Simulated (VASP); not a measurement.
**CdTe (relaxed from the layer:h-BN structure): computed properties**

Level of theory: r2SCAN meta-GGA, VASP's PBE PAW potentials (set 64) (plane waves; VASP 6.6.1).

For CdTe, the space group comes out as P-6m2 (187) and the cell comes out as a = b = 4.7281 Å, c = 15.3898 Å, α = β = 90.00°, γ = 120.00°. The band gap (over mesh and band path) comes out as 1.41 eV and the smallest direct gap (over mesh and band path) is 1.50 eV. The band-edge character is indirect, K to Γ.

```
CELL_PARAMETERS angstrom
      4.72813     0.00000     0.00000
     -2.36407     4.09468     0.00000
      0.00000     0.00000    15.38981
ATOMIC_POSITIONS crystal
  Cd 0.66667 0.33333 0.50000
  Te 0.33333 0.66667 0.50000
```

The cell holds vacuum, so volume and density refer to the whole cell. The cell holds a wide vacuum, so values per volume refer to the whole cell. Unless said otherwise, spin-orbit coupling is left out, though it shifts the bands of the heavy elements here.

The cell is a hypothetical flat sheet of CdTe with vacuum, not the bulk crystal. The relaxation started from the flat sheet, whose mirror symmetry keeps it flat, so a buckled sheet, which may be lower in energy, was not tried. The length c only sets the spacing between repeated sheets and is no property of the material.
